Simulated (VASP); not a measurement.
Calculation: PBEsol GGA, VASP's PBE PAW potentials (set 64) (plane waves; VASP).

VASP ran on this input.

### KPOINTS
```
kpoints
0
gamma
 6 6 6
```

POSCAR:
```
Na2S
1
    0.0000000000     3.2494931774     3.2494931774
    3.2494931774     0.0000000000     3.2494931774
    3.2494931774     3.2494931774     0.0000000000
Na S
2 1
Direct
  0.2500000000   0.2500000000   0.2500000000
  0.7500000000   0.7500000000   0.7500000000
  0.0000000000   0.0000000000   0.0000000000
```

**INCAR**
```
SIGMA  =  0.01
LREAL  =  .FALSE.   # projection in real space or not
ALGO  =  Normal   # blocked Davidson
NELM  =  100   # most electronic steps
LCHARG  =  .FALSE.
PREC  =  Accurate
ISMEAR  =  0   # Gaussian
LWAVE  =  .FALSE.
LASPH  =  .TRUE.
LEPSILON  =  .TRUE.
SYSTEM  =  Na2S
EDIFF  =  1E-8   # SCF stop (eV)
GGA  =  PS   # PBEsol
ENCUT  =  400
```

POTCAR, in this order: Na_pv S (PBE.64 set). Program: vasp_std.

Output

### OSZICAR
```
...
RMM:  10    -0.560227151171E+02   -0.21244E-04   -0.32167E-04   828   0.288E-03
RMM:  11    -0.560226940511E+02    0.21066E-04   -0.13746E-04   712   0.231E-03
RMM:  12    -0.560227157485E+02   -0.21697E-04   -0.32860E-04   570   0.199E-03
RMM:  13    -0.560226974408E+02    0.18308E-04   -0.13904E-04   496   0.195E-03
RMM:  14    -0.560226984762E+02   -0.10354E-05   -0.15577E-04   458   0.189E-03
RMM:  15    -0.560226974279E+02    0.10483E-05   -0.14378E-04   421   0.189E-03
 Linear response to external field (no local field effect), progress :
  Direction:   1
       N       E                     dE             d eps       ncg     rms          rms(c)
RMM:   1    -0.502709054235E+00   -0.50271E+00   -0.12286E+00   669   0.661E+00
RMM:   2    -0.625539300122E+00   -0.12283E+00   -0.54547E-02   886   0.128E+00
RMM:   3    -0.625684553073E+00   -0.14525E-03   -0.15838E-03   847   0.231E-01
RMM:   4    -0.625692556666E+00   -0.80036E-05   -0.77030E-05   842   0.574E-02
RMM:   5    -0.625693176960E+00   -0.62029E-06   -0.30160E-06   848   0.103E-02
RMM:   6    -0.625693208369E+00   -0.31410E-07   -0.18393E-07   854   0.279E-03
RMM:   7    -0.625693207745E+00    0.62465E-09   -0.43067E-09   842   0.815E-04
 Linear response to external field (no local field effect), progress :
  Direction:   2
       N       E                     dE             d eps       ncg     rms          rms(c)
RMM:   1    -0.471349563867E+00   -0.47135E+00   -0.91414E-01   663   0.661E+00
RMM:   2    -0.621498900921E+00   -0.15015E+00   -0.67598E-02   890   0.137E+00
RMM:   3    -0.621568245659E+00   -0.69345E-04   -0.16809E-03   851   0.233E-01
RMM:   4    -0.621576232694E+00   -0.79870E-05   -0.82626E-05   849   0.585E-02
RMM:   5    -0.621576878034E+00   -0.64534E-06   -0.23486E-06   846   0.941E-03
RMM:   6    -0.621576901674E+00   -0.23639E-07   -0.95531E-08   856   0.264E-03
RMM:   7    -0.621576906591E+00   -0.49177E-08   -0.15214E-08   824   0.733E-04
 Linear response to external field (no local field effect), progress :
  Direction:   3
       N       E                     dE             d eps       ncg     rms          rms(c)
RMM:   1    -0.385467856779E+00   -0.38547E+00   -0.10022E+00   647   0.609E+00
RMM:   2    -0.443291845073E+00   -0.57824E-01   -0.35355E-02   878   0.111E+00
RMM:   3    -0.443435353124E+00   -0.14351E-03   -0.93226E-04   815   0.194E-01
RMM:   4    -0.443440355912E+00   -0.50028E-05   -0.38210E-05   819   0.452E-02
RMM:   5    -0.443440744506E+00   -0.38859E-06   -0.19046E-06   832   0.945E-03
RMM:   6    -0.443440755328E+00   -0.10822E-07   -0.19820E-07   842   0.277E-03
RMM:   7    -0.443440753928E+00    0.13995E-08   -0.32005E-08   790   0.938E-04
 Linear response to external field, progress :
  Direction:   1
       N       E                     dE             d eps       ncg     rms          rms(c)
RMM:   1    -0.460001849688E+00   -0.46000E+00   -0.11166E+00  1232   0.643E+00
RMM:   2    -0.563420912692E+00   -0.10342E+00   -0.49651E-02  1642   0.123E+00    0.149E+00
RMM:   3    -0.507993571550E+00    0.55427E-01   -0.91297E-02  1405   0.118E+00    0.722E-01
RMM:   4    -0.528081497793E+00   -0.20088E-01   -0.81546E-02  1501   0.114E+00    0.241E-01
RMM:   5    -0.554728823685E+00   -0.26647E-01   -0.53857E-03  1515   0.489E-01    0.964E-02
RMM:   6    -0.553518600766E+00    0.12102E-02   -0.25003E-04  1443   0.971E-02    0.612E-02
RMM:   7    -0.552868352842E+00    0.65025E-03   -0.64668E-04  1455   0.923E-02    0.195E-02
RMM:   8    -0.553780041579E+00   -0.91169E-03   -0.18561E-05  1399   0.331E-02    0.371E-03
RMM:   9    -0.553771263467E+00    0.87781E-05   -0.21505E-06  1588   0.925E-03    0.379E-03
RMM:  10    -0.553802244990E+00   -0.30982E-04   -0.72682E-06  1441   0.710E-03    0.717E-04
RMM:  11    -0.553796327132E+00    0.59179E-05    0.29743E-07  1448   0.216E-03    0.472E-04
RMM:  12    -0.553792480617E+00    0.38465E-05    0.51962E-07  1607   0.966E-04    0.967E-05
RMM:  13    -0.553792209446E+00    0.27117E-06    0.39443E-07  1383   0.277E-04    0.466E-05
RMM:  14    -0.553791670765E+00    0.53868E-06    0.19438E-07   792   0.807E-05    0.281E-05
RMM:  15    -0.553791645256E+00    0.25509E-07    0.75117E-08   590   0.580E-05    0.361E-06
 Linear response to external field, progress :
  Direction:   2
       N       E                     dE             d eps       ncg     rms          rms(c)
RMM:   1    -0.449461251452E+00   -0.44946E+00   -0.10112E+00  1233   0.644E+00
RMM:   2    -0.563445483464E+00   -0.11398E+00   -0.53830E-02  1650   0.126E+00    0.150E+00
RMM:   3    -0.507987245582E+00    0.55458E-01   -0.90902E-02  1407   0.118E+00    0.720E-01
RMM:   4    -0.528174261271E+00   -0.20187E-01   -0.82820E-02  1501   0.115E+00    0.241E-01
RMM:   5    -0.554880501479E+00   -0.26706E-01   -0.55989E-03  1520   0.494E-01    0.997E-02
RMM:   6    -0.553476614420E+00    0.14039E-02   -0.32311E-04  1434   0.104E-01    0.580E-02
RMM:   7    -0.552853392207E+00    0.62322E-03   -0.69528E-04  1475   0.953E-02    0.190E-02
RMM:   8    -0.553789046242E+00   -0.93565E-03   -0.20715E-05  1384   0.342E-02    0.361E-03
RMM:   9    -0.553773510279E+00    0.15536E-04    0.63801E-06  1617   0.975E-03    0.345E-03
RMM:  10    -0.553802117543E+00   -0.28607E-04   -0.48295E-06  1489   0.655E-03    0.624E-04
RMM:  11    -0.553795225076E+00    0.68925E-05    0.24628E-06  1450   0.191E-03    0.402E-04
RMM:  12    -0.553792219703E+00    0.30054E-05   -0.10006E-06  1620   0.912E-04    0.683E-05
RMM:  13    -0.553791648124E+00    0.57158E-06    0.75680E-07  1286   0.208E-04    0.184E-05
RMM:  14    -0.553791325748E+00    0.32238E-06    0.28876E-08   659   0.821E-05    0.128E-05
RMM:  15    -0.553791310100E+00    0.15648E-07   -0.14325E-10   422   0.563E-05    0.213E-06
 Linear response to external field, progress :
  Direction:   3
       N       E                     dE             d eps       ncg     rms          rms(c)
RMM:   1    -0.450063377612E+00   -0.45006E+00   -0.10172E+00  1230   0.644E+00
RMM:   2    -0.563444491160E+00   -0.11338E+00   -0.53872E-02  1651   0.126E+00    0.150E+00
RMM:   3    -0.507987588063E+00    0.55457E-01   -0.90917E-02  1408   0.118E+00    0.720E-01
RMM:   4    -0.528173207578E+00   -0.20186E-01   -0.82813E-02  1502   0.115E+00    0.241E-01
RMM:   5    -0.554879122344E+00   -0.26706E-01   -0.55945E-03  1518   0.494E-01    0.996E-02
RMM:   6    -0.553476442327E+00    0.14027E-02   -0.32292E-04  1432   0.104E-01    0.580E-02
RMM:   7    -0.552852161712E+00    0.62428E-03   -0.69425E-04  1474   0.952E-02    0.190E-02
RMM:   8    -0.553788720934E+00   -0.93656E-03   -0.18501E-05  1383   0.342E-02    0.360E-03
RMM:   9    -0.553773298674E+00    0.15422E-04    0.69069E-06  1616   0.974E-03    0.345E-03
RMM:  10    -0.553802011053E+00   -0.28712E-04   -0.42195E-06  1484   0.655E-03    0.622E-04
RMM:  11    -0.553795074465E+00    0.69366E-05   -0.16868E-06  1452   0.191E-03    0.403E-04
RMM:  12    -0.553792082684E+00    0.29918E-05   -0.19045E-07  1614   0.912E-04    0.675E-05
RMM:  13    -0.553791481727E+00    0.60096E-06    0.65911E-07  1286   0.210E-04    0.183E-05
RMM:  14    -0.553791173108E+00    0.30862E-06    0.13714E-07   676   0.834E-05    0.123E-05
RMM:  15    -0.553791158734E+00    0.14374E-07    0.66349E-09   452   0.560E-05    0.191E-06
```

**OUTCAR**
```
------------------------ aborting loop because EDIFF is reached ----------------------------------------

 HEAD OF MICROSCOPIC STATIC DIELECTRIC TENSOR (INDEPENDENT PARTICLE, excluding Hartree and local field effects)
 ------------------------------------------------------
           3.972125     0.000000     0.000000
          -0.000000     3.972125     0.000000
          -0.000000     0.000000     3.972125
 ------------------------------------------------------

 MACROSCOPIC STATIC DIELECTRIC TENSOR (including local field effects in DFT)
 ------------------------------------------------------
           3.573009     0.000000    -0.000000
           0.000000     3.573009    -0.000000
           0.000000     0.000000     3.573009
 ------------------------------------------------------

 PIEZOELECTRIC TENSOR (including local field effects)  for field in x, y, z        (e  Angst)
          XX          YY          ZZ          XY          YZ          ZX
  --------------------------------------------------------------------------------
  x     0.00000     0.00000     0.00000     0.00000     0.00000     0.00000
  y     0.00000     0.00000     0.00000     0.00000     0.00000     0.00000
  z     0.00000     0.00000     0.00000     0.00000     0.00000     0.00000

 PIEZOELECTRIC TENSOR (including local field effects)  for field in x, y, z        (C/m^2)
          XX          YY          ZZ          XY          YZ          ZX
  --------------------------------------------------------------------------------
  x     0.00000     0.00000     0.00000     0.00000     0.00000     0.00000
  y     0.00000     0.00000     0.00000     0.00000     0.00000     0.00000
  z     0.00000     0.00000     0.00000     0.00000     0.00000     0.00000

 BORN EFFECTIVE CHARGES (including local field effects) (in |e|, cummulative output)
 ---------------------------------------------------------------------------------
 ion    1
    1     0.95613     0.00000     0.00000
    2     0.00000     0.95613    -0.00000
    3     0.00000     0.00000     0.95613
 ion    2
    1     0.95613    -0.00000    -0.00000
    2    -0.00000     0.95613     0.00000
    3     0.00000    -0.00000     0.95613
 ion    3
    1    -1.91225    -0.00000     0.00000
    2     0.00000    -1.91225     0.00000
    3     0.00000     0.00000    -1.91225
```
(Selected blocks of OUTCAR.)

The dielectric response may not be converged in the k-mesh; for small gaps it tends to come out too large.

The compound is Na2S in the antifluorite structure. It was relaxed first.
